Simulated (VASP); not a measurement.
```
CELL_PARAMETERS angstrom
      1.87986    -3.25601     0.00000
      1.87986     3.25601     0.00000
      0.00000     0.00000     6.06087
ATOMIC_POSITIONS crystal
  Pt 0.00000 0.00000 0.00000
  Se 0.33333 0.66667 0.21486
  Se 0.66667 0.33333 0.78514
```

Computed with PBE GGA, VASP's PBE PAW potentials (set 64) (plane waves; VASP). Numerical set-up: 480 eV cut-off, 10×10×6 Γ-centred mesh, Gaussian smearing of 0.050 eV, potentials Pt Se.

Without a dispersion term in the relaxation, distances and binding between the weakly bound layers, chains or molecules are unreliable, and so is what depends on them.

Each row applies one change to this cell, which was relaxed at other settings and keeps the small stress of the first row; at a fixed cut-off the stress holds a Pulay part, so it need not integrate to ΔE exactly. Stress is in GPa, positive when the cell is compressed.

```csv
change,ΔE (meV/atom),σxx,σyy,σzz,"largest shear component, with its sign (GPa)",largest force (eV/Å)
none,0.0,-0.13,-0.13,0.11,0.00,0.007
isotropic strain of +0.5 % with the ions relaxed,0.6,-0.89,-0.89,0.07,0.00,0.000
isotropic strain of -0.5 % with the ions relaxed,0.7,0.73,0.73,0.23,0.00,0.000
isotropic strain of +1.0 % with the ions relaxed,2.5,-1.65,-1.65,0.02,0.00,0.000
isotropic strain of -1.0 % with the ions relaxed,2.7,1.61,1.61,0.33,0.00,0.000
isotropic strain of +1.5 % with the ions relaxed,5.6,-2.36,-2.36,-0.02,0.00,0.002
isotropic strain of -1.5 % with the ions relaxed,6.2,2.55,2.55,0.48,0.00,0.005
isotropic strain of +2.0 % with the ions relaxed,10.0,-3.03,-3.03,-0.04,0.00,0.004
isotropic strain of -2.0 % with the ions relaxed,11.1,3.47,3.47,0.57,0.00,0.004
isotropic strain of +2.5 % with the ions relaxed,15.4,-3.68,-3.68,-0.08,0.00,0.002
isotropic strain of -2.5 % with the ions relaxed,17.6,4.49,4.49,0.74,0.00,0.004
isotropic strain of +3.0 % with the ions relaxed,21.9,-4.30,-4.30,-0.11,0.00,0.002
isotropic strain of -3.0 % with the ions relaxed,25.6,5.55,5.55,0.95,0.00,0.004
```

Failed runs are left out, and for metals the shear rows, which the mesh's noise covers.

The compound is PtSe2 in the 1T layered structure.
